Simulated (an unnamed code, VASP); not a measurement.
## Cross-check of C (graphene, 2 layers, AB stacking) between VASP and the unnamed code

Aim: how closely do two programs agree when they are given the same cell, functional and k mesh? Of the first pair: The structure shown is the start of the unnamed-code relaxation below; VASP solves that cell, so the two are compared at the walk's first step.

Program: the unnamed code. Level of theory: plane waves, with VASP 6.6.1 beside it; PBE with D3(BJ). Results are calculated unless marked as measured.

## 1. Starting point

The cell holds 4 atoms: 4 C. Its edges and angles: a = 2.467 Å, b = 2.467 Å, c = 20.300 Å, α = 90.0°, β = 90.0°, γ = 120.0°. Vacuum lies along c.

## 2. The unnamed code: relaxation, PBE with D3(BJ)

The unnamed code runs on its default PAW (the set named soft_2) files.

The two programs are compared at the cell with which this relaxation starts, whose forces are those of its first step.

input.yaml reads:

```yaml
crystal:
  lattice:
    - [2.467, 0.0, 0.0]
    - [-1.2335, 2.1364846711, 0.0]
    - [0.0, 0.0, 20.3]
  atoms:
    - { symbol: C, position: [0.6666666667, 0.3333333333, 0.4187192118] }
    - { symbol: C, position: [0.3333333333, 0.6666666667, 0.4187192118] }
    - { symbol: C, position: [0.0, 0.0, 0.5812807882] }
    - { symbol: C, position: [0.6666666667, 0.3333333333, 0.5812807882] }
kpoints:
  mp_grid: { grid: [12, 12, 1] }
hamiltonian:
  xc: pbe
  dispersion: d3bj
scf:
  occupations: { method: fermi_dirac, width: 0.05 }
  convergence: { dr2_threshold: 1.0e-08 }
efield:
  axis: 3
  dipole_correction: true
  ramp_position: 0.97
  ramp_width: 0.04
relax:
  f_tol: 0.01
  cell: { fix: [c, alpha, beta] }
output:
  write_potential: true
  write_density: true
  volumetric_format: npy
```

Started as:

```console
$ dft run input.yaml --threads 2 --pin off --max-ram 4096MiB --backend cpu --events-out ev --progress --plain --runs-dir out
```

Numbers of over 12 decimals in the logs are rounded to 6 here.

What it wrote:

```text
Warning: relax.cell: scf.convergence.dr2_threshold = 1e-8 eV is looser than the 4e-10 eV advised for a relaxation that steers and ends on the stress (1e-10 eV for each atom of the cell: 4). What an SCF threshold leaves in a stress goes as its square root, and in the free energy as the threshold itself, and one threshold admits the most on a small cell: [figures from the program's tests cut] Set scf.convergence.dr2_threshold to 4e-10 eV or tighter. The threshold is an SCF's pass mark: one that does not reach it within its budget of iterations ends unconverged, or closes short of it on a stop that the run arms, and scf.convergence.dr2_threshold's page says what that costs each kind of run
Engine: dft, aarch64-unknown-linux-gnu
Pseudopotentials: kind: paw
Pseudopotential: C, paw, valence charge 4, recommended cutoff 420 eV (normal), C.paw
Functional definition: PBE
  parameter kappa = 0.804
  parameter beta = 0.066725
  exchange = pbe_x(kappa = kappa, mu = beta*pi^2/3)
  correlation = pbe_c(beta = beta)
Crystal: 4 atoms, lattice volume = 106.995 Å³
Basis set: ecut = 420 eV, 2017 PW (Γ), exchange–correlation on 36×36×288 points (8 copies of the dense FFT grid, shifted against one another)
Bands: 12, of which v1, the nominal top of the filled ones, is band 8 counted from 1 (7 counted from 0)
Symmetry: 6 space group operations
k-points: 19 of 144 (time reversal used)
Non-local potential: C, projectors of the file, l = 0: 2, l = 1: 2, l = 2: 1
PAW form: soft (Blöchl's): semilocal exchange-correlation on the pseudo side does not see the compensation charge
PAW one-centre angular grid: C, 110 points (default); XC on 64 Gauss nodes
Initial density: superposition of atomic densities (neutral atoms: chi_scale 0, normalization atom), corrected by the library's trained network
Initial wavefunctions: pseudopotential atomic-orbital guess
Functional: x = pbe(κ = 0.804, μ = 0.219515), c = pbe(β = 0.066725)
SCF iter   1: F=—  HF=-1004.214567 eV  |F-HF|=—  |Δ(HF+E_count)|=         —  Δρ=1.93e-3  dr2=5.69e-3  ethr=1.77e-3  p=0.000 e·Å  D=7.65e-5 V/Å  ΔV_dip=-0.00 eV  dr2_dipole=3.48e-8  V_vac-E_F(+/−)=4.59/4.59 eV  ⟨swp⟩=6.3  Hψ=1565  notcnv=0
efield: sawtooth ramp at fractional position 0.9700 (set: `efield.ramp_position`, or a place that a band, a saddle search or an elastic batch's reference lends), width 0.0400; the density the first Hamiltonian is built on has a dipole p = 0.000 e·Å; the dipole correction subtracts the counter field D = 7.65e-5 V/Å, which shifts the + side's vacuum level by -0.00 eV against the − side's; the planar-averaged density in the ramp window peaks in size at 2.1e-5 e/Å³
preconditioner: auto → LDOS  [metal: Δε(μ)=0.000 eV  Ē_g=14.939 eV  σ=0.050 eV  W_gap=0.00  n_scr=12 (ndim 8)  ℏωp=14.4 eV  f_vac=0.652  D(μ)=0.28/eV (n_scr^D=4)  β→1.0]
SCF iter   2: F=—  HF=-1004.215830 eV  |F-HF|=—  |Δ(HF+E_count)|=   1.26e-3  Δρ=9.06e-4  dr2=3.39e-3  ethr=3.56e-5  p=0.000 e·Å  D=3.14e-6 V/Å  ΔV_dip=-0.00 eV  dr2_dipole=1.81e-10  V_vac-E_F(+/−)=4.19/4.19 eV  ⟨swp⟩=2.9  Hψ=638  notcnv=0
SCF iter   3: F=—  HF=-1004.214951 eV  |F-HF|=—  |Δ(HF+E_count)|=   8.79e-4  Δρ=2.68e-4  dr2=2.04e-4  ethr=2.12e-5  p=0.000 e·Å  D=2.49e-6 V/Å  ΔV_dip=-0.00 eV  dr2_dipole=2.53e-9  V_vac-E_F(+/−)=4.32/4.32 eV  ⟨swp⟩=2.7  Hψ=398  notcnv=0
SCF iter   4: F=—  HF=-1004.214957 eV  |F-HF|=—  |Δ(HF+E_count)|=   5.26e-6  Δρ=5.75e-5  dr2=3.13e-6  ethr=1.27e-6  p=0.000 e·Å  D=1.73e-6 V/Å  ΔV_dip=-0.00 eV  dr2_dipole=1.44e-11  V_vac-E_F(+/−)=4.29/4.29 eV  ⟨swp⟩=2.3  Hψ=376  notcnv=0
SCF iter   5: F=—  HF=-1004.214968 eV  |F-HF|=—  |Δ(HF+E_count)|=   1.13e-5  Δρ=1.66e-5  dr2=2.51e-7  ethr=1.96e-8  p=-0.000 e·Å  D=-1.38e-6 V/Å  ΔV_dip=0.00 eV  dr2_dipole=1.59e-10  V_vac-E_F(+/−)=4.29/4.29 eV  ⟨swp⟩=2.2  Hψ=427  notcnv=0
SCF iter   6: F=-1004.214968 eV  HF=-1004.214968 eV  |F-HF|=7.52e-8  |Δ(HF+E_count)|=   2.02e-8  Δρ=3.10e-6  dr2=9.09e-9  ethr=6.25e-11  p=0.000 e·Å  D=1.38e-6 V/Å  ΔV_dip=-0.00 eV  dr2_dipole=5.40e-12  V_vac-E_F(+/−)=4.29/4.29 eV  ⟨swp⟩=7.7  Hψ=1613  notcnv=0
SCF 1 converged in 6 iterations: F = -1004.214968 eV  dr2 = 9.09e-9
  greatest PAW one-centre occupation: 0.672 electrons in one spin orbital (limit 2), on the C atom at site 3 (counted from 0), in its partial waves of l = 0
relax step   1: F+E_penalty+E_count = -1004.21496797 eV  Δ(F+E_penalty+E_count) = +0.000e0 eV  max|allowed force component| = 3.015e-2 eV/Å  Δτ_max = 0.0000 Å  P = -0.144 GPa  Ω = 106.995 Å³  fix = [c, alpha, beta]  reactions: c +0.122 GPa  (6 SCF iters, accepted)
[...]
relax step   4: F+E_penalty+E_count = -1004.21641785 eV  Δ(F+E_penalty+E_count) = -2.826e-4 eV  max|allowed force component| = 2.209e-3 eV/Å  Δτ_max = 0.0178 Å  P = -0.026 GPa  Ω = 106.874 Å³  energy of the carried Pulay correction = +1.357e-4 eV  fix = [c, alpha, beta]  reactions: c -0.044 GPa  (6 SCF iters, accepted)
[...]
relax step   5: F+E_penalty+E_count = -1004.21627200 eV  Δ(F+E_penalty+E_count) = +1.459e-4 eV  max|allowed force component| = 2.210e-3 eV/Å  Δτ_max = 0.0000 Å  P = -0.026 GPa  Ω = 106.874 Å³  fix = [c, alpha, beta]  reactions: c -0.021 GPa  stress off target by 2.87e-2 GPa on what of the cell is left free  SCF on the basis re-selected at this cell (its energy is not comparable with the rows above)  (3 SCF iters)
basis re-selected at this cell: Δ(F+E_penalty+E_count) = +1.459e-4 eV, ΔP = -0.000 GPa vs the last step (what re-selecting the basis moved, of the pressure what is left beyond the Pulay correction that the steps carried, after the strain that the cell walked since its last selection, with what the two solves' SCF thresholds leave and, on support functions, any second-order correction that the steps lacked; it is no m [...]
WARN: The output density's exchange-correlation potential varies sharply where the density is thin. Do not read a vacuum level from v_tot or v_xc, or from such a field of the output density. On a cell that repeats whose density bears no net charge and no dipole along the vacuum's axis use v_es (v_loc + v_h of the components); under efield.dipole_correction with no amplitude use v_es + v_field, which holds any externa [...]
SCF converged after 3 iterations
Free energy (F): -1004.216272 eV
Harris-Foulkes:  -1004.216272 eV  (|F-HF|=5.67e-10)
Internal energy: -1004.214311 eV  (E = F + TS)
E sigma→0 (E₀):  -1004.215291 eV
Entropy (-TS):   -0.001961 eV (-0.490 meV/atom)
Fermi energy:    -0.550766 eV
Dipole field:    D = -0.000018 V/Å  (p = -0.000010 e·Å, saw-weighted, corrected)
Work function:   Φ+ = 4.2762 eV   Φ− = 4.2758 eV
Levels:          The Fermi level and band energies are counted from a zero that moves with the ramp; work functions are not
--- Per-component energies (eV) ---
  E_band       = -154.994767
  E_kinetic    = 363.496602
  E_local      = -7932.917901  (includes V_loc(G=0)·N_el)
  E_nonlocal   = 109.181295
  E_hartree    = 3785.046381
  E_xc         = -191.949108
  E_vxc        = -237.642395  (∫ρ·V_xc dr)
  E_paw        = -397.368493  (= ΣΔE_a)
  E_vpaw       = -27.205074  (= ΣTr[D̂ρ^β])
  E_aug_tail   = 0.000030  (compensation charges beyond the density's cutoff)
  E_efield     = 0.000000  (sawtooth field / dipole correction)
  E_vefield    = 0.000057  (∫n·V_field dr)
  E_ewald      = 3260.772656
  E_disp       = -0.475772  (pairwise vdW)
  E_smearing   = -0.001961  (= −TS)
  E_closure    = 0.000000  (closes the sum)
  Σ components = -1004.216272   (vs F -1004.216272, Δ=0.00e0)
--- Forces (eV/Å), atoms counted from 1 ---
  atom   1  C      0.00000000     0.00000000     0.00001008
  atom   2  C      0.00000000     0.00000000     0.00221297
  atom   3  C     -0.00000000     0.00000000    -0.00220590
  atom   4  C      0.00000000     0.00000000    -0.00000269
  max |Σ_I F_I| component: 1.45e-5 eV/Å
--- Stress (GPa, compression-positive) ---
       -0.028733       0.000000       0.000000
       -0.000000      -0.028733       0.000000
       -0.000000       0.000000      -0.020802
  P = ⅓ Tr σ = -0.0261 GPa (-0.261 kbar)
--- Band table (eV; the first three rows and the last of 19) ---
  k-point 0: bands = [... 4 lower, -3.5844, -3.5844, -3.5766, -3.5766, 2.8693, 3.2569, 3.9851, 5.1127]
  k-point 1: bands = [... 4 lower, -4.2401, -4.2251, -3.9258, -3.9133, 3.0903, 3.4804, 4.2114, 5.3372]
  k-point 2: bands = [... 4 lower, -5.8868, -5.8576, -4.7227, -4.7048, 3.7530, 4.1494, 4.8904, 6.0096]
  k-point 18: bands = [... 4 lower, -11.1063, -11.1062, -0.8595, -0.5508, -0.5508, -0.2245, 10.0307, 10.0307]
--- Relaxed structure (4 steps of the walk, 3 accepted, 1 SCFs on fresh bases) ---
  F+E_penalty+E_count = -1004.21627200 eV   max|allowed force component| = 2.210e-3 eV/Å   (the final SCF, on the basis selected at the relaxed cell)
  cell:  # Å, volume = 106.8743 Å³
    - [2.465604, 0, 0]
    - [-1.232802, 2.135276, 0]
    - [0, 0, 20.3]
  atoms:
    - { symbol: C, position: [0.666667, 0.333333, 0.416521] }
    - { symbol: C, position: [0.333333, 0.666667, 0.416482] }
    - { symbol: C, position: [-2.3129646347434486e-17, -1.850371707600888e-17, 0.583518] }
    - { symbol: C, position: [0.666667, 0.333333, 0.583479] }
```

It took 7.7 s on 2 threads of Arm Neoverse V1, shared host; peak memory 0.35 GiB.

The column dr2 measures how far the density is from self-consistency, as an energy; F and HF (Harris–Foulkes) agree once it is small.

## 3. VASP: single point, PBE with D3(BJ), start cell, pair 1

The same cell, functional, mesh and smearing now go to VASP, with its own data sets.

Lines of VASP's logs that name or quote its potential files are left out.

INCAR reads:

```
SYSTEM = C
PREC = Accurate
ENCUT = 520
EDIFF = 1E-06
NELM = 120
ISMEAR = -1
SIGMA = 0.05
LREAL = .FALSE.
ALGO = Normal
GGA = PE
IVDW = 12
NBANDS = 14
LORBIT = 11
LWAVE = .FALSE.
LCHARG = .FALSE.
ISIF = 2
LDIPOL = .TRUE.
IDIPOL = 3
DIPOL = 0.5 0.5 0.5
LVHAR = .TRUE.
LASPH = .TRUE.
GGA_COMPAT = .FALSE.
NELMDL = -8
```

POSCAR reads:

```
C
1.0
    2.4670000000      0.0000000000      0.0000000000
   -1.2335000000      2.1364850000      0.0000000000
    0.0000000000      0.0000000000     20.3000000000
C
4
Direct
    0.6666667447      0.3333334894      0.4187192118
    0.3333332553      0.6666665106      0.4187192118
    0.0000000000      0.0000000000      0.5812807882
    0.6666667447      0.3333334894      0.5812807882
```

KPOINTS reads:

```
Automatic mesh
0
Gamma
12 12 1
0 0 0
```

Potentials, in the order of the species: C (PBE family, release 64).

Started as:

```console
$ mpirun -np 1 vasp_std
```

What it wrote:

```text
[banner, memory and clock lines left out]
running    1 mpi-ranks, on    1 nodes
 distrk:  each k-point on    1 cores,    1 groups
 distr:  one band on    1 cores,    1 groups

 POSCAR found type information on POSCAR C
 POSCAR found :  1 types and       4 ions
 LDA part: xc-table for (Slater+PW92), standard interpolation
 POSCAR, INCAR and KPOINTS ok, starting setup
 FFT: planning ... GRIDC
 FFT: planning ... GRID_SOFT
 FFT: planning ... GRID
 WAVECAR not read
 entering main loop
       N       E                     dE             d eps       ncg     rms          rms(c)
DAV:   1     0.103214660250E+03    0.10321E+03   -0.67088E+03   548   0.911E+02
DAV:   2    -0.273628743867E+02   -0.13058E+03   -0.11755E+03   812   0.198E+02
DAV:   3    -0.390470270404E+02   -0.11684E+02   -0.11566E+02   718   0.661E+01
DAV:   4    -0.392892220376E+02   -0.24219E+00   -0.24161E+00   706   0.118E+01
DAV:   5    -0.392953248465E+02   -0.61028E-02   -0.60966E-02   736   0.178E+00
DAV:   6    -0.392955888010E+02   -0.26395E-03   -0.26386E-03   740   0.363E-01
DAV:   7    -0.392956019108E+02   -0.13110E-04   -0.13110E-04   762   0.665E-02
DAV:   8    -0.392956027378E+02   -0.82702E-06   -0.82691E-06   608   0.143E-02    0.890E+00
DAV:   9    -0.375006956424E+02    0.17949E+01   -0.15508E+00   664   0.783E+00    0.523E+00
DAV:  10    -0.368709395422E+02    0.62976E+00   -0.20433E+00   718   0.896E+00    0.136E+00
DAV:  11    -0.368647626240E+02    0.61769E-02   -0.84556E-02   716   0.178E+00    0.143E-01
DAV:  12    -0.368639023314E+02    0.86029E-03   -0.30702E-03   714   0.373E-01    0.927E-02
DAV:  13    -0.368613156778E+02    0.25867E-02   -0.23361E-03   742   0.273E-01    0.678E-02
DAV:  14    -0.368613095285E+02    0.61493E-05   -0.37363E-04   658   0.130E-01    0.317E-02
DAV:  15    -0.368619127438E+02   -0.60322E-03   -0.26360E-04   610   0.930E-02    0.152E-02
DAV:  16    -0.368623132420E+02   -0.40050E-03   -0.64003E-05   598   0.458E-02    0.832E-03
DAV:  17    -0.368625944441E+02   -0.28120E-03   -0.14220E-05   610   0.194E-02    0.436E-03
DAV:  18    -0.368627295119E+02   -0.13507E-03   -0.10797E-05   610   0.135E-02    0.254E-03
DAV:  19    -0.368627690567E+02   -0.39545E-04   -0.32496E-06   616   0.800E-03    0.235E-03
DAV:  20    -0.368627895997E+02   -0.20543E-04   -0.10126E-06   606   0.513E-03    0.296E-03
DAV:  21    -0.368627952484E+02   -0.56487E-05   -0.13232E-07   476   0.184E-03    0.165E-03
DAV:  22    -0.368628014828E+02   -0.62344E-05   -0.95418E-08   440   0.169E-03    0.254E-04
DAV:  23    -0.368628017781E+02   -0.29525E-06   -0.68742E-09   560   0.599E-04
   1 F= -.37347319E+02 E0= -.37346350E+02  d E =-.193959E-02
```

Hardware: 1 MPI rank of Intel Xeon 6975P-C (Granite Rapids), shared host.

[end of part 1 of 2]

[Lines on the potential files, build, host, timing and source positions are cut from VASP's logs without a mark.]

[Logs are printed without paths, hosts, clocks, repeated set-up lines and the standing remarks that a program may print on its own settings, such as how far it seeks lower states.]

[Hosts, paths, dates, database ids (printed as entryN), source tags and the programs' standing remarks are cut or masked in the printed files.]

[VASP runs that did not converge can be left out without a line of their own.]
